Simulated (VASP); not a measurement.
An input for the unnamed code (written as the equivalent of a VASP run, and not itself run):

Unnamed-code input:
```yaml
crystal:
  lattice:
    - [-0.0206880, 2.7584002, 2.7584002]
    - [2.7377122, 0.0000000, 2.7377122]
    - [2.7584002, 2.7584002, -0.0206880]
  atoms:
    - { symbol: Ca, position: [0.0000000, 0.0000000, 1.0000000] }
    - { symbol: F, position: [0.2500000, 0.2500000, 0.2500000] }
    - { symbol: F, position: [0.7500000, 0.7500000, 0.7500000] }
kpoints:
  mp_grid: { grid: [8, 8, 8] }
hamiltonian:
  xc: pbe
  pseudopotentials: { kind: paw }
scf:
  occupations: { method: gaussian, width: 0.05 }
  max_iter: 100
relax:
  max_steps: 30
  f_tol: 0.01
output: { forces: true, stress: true, eigenvalues: true }
```

Problem. Write the VASP files for the same calculation (PBE).

Solution. Several could match; the one computed here: 
**KPOINTS**
```
Automatic mesh
0
Gamma
8 8 8
```

### INCAR
```
SYSTEM = CaF2
PREC = Accurate
ENCUT = 600
EDIFF = 1E-7
NELM = 100
ALGO = Normal
LREAL = .FALSE.
LASPH = .TRUE.
ISMEAR = 0
SIGMA = 0.05
GGA = PE
LWAVE = .FALSE.
LCHARG = .FALSE.
ISIF = 2
IBRION = 2
NSW = 30
EDIFFG = -0.01
```

File POSCAR:
```
CaF2
1
   -0.0206880018     2.7584002356     2.7584002356
    2.7377122339     0.0000000000     2.7377122339
    2.7584002356     2.7584002356    -0.0206880018
Ca F
1 2
Direct
  0.0000000000   0.0000000000   1.0000000000
  0.2500000000   0.2500000000   0.2500000000
  0.7500000000   0.7500000000   0.7500000000
```

POTCAR, in this order: Ca_sv F (PBE.64 set). Program: vasp_std.

The two are equivalent in intent, not identical: each code has its own PAW files, so the cut-off isn't converted (ENCUT is set for VASP's; basis.ecutwfc is left out, and the unnamed code then takes the one that its files recommend); the unnamed code stops its SCF on the density residual and VASP on the energy change (EDIFF).

The compound is CaF2 in the fluorite structure. This cell was strained or had an atom moved on purpose. Symmetry was kept, so distortions that lower it aren't found.
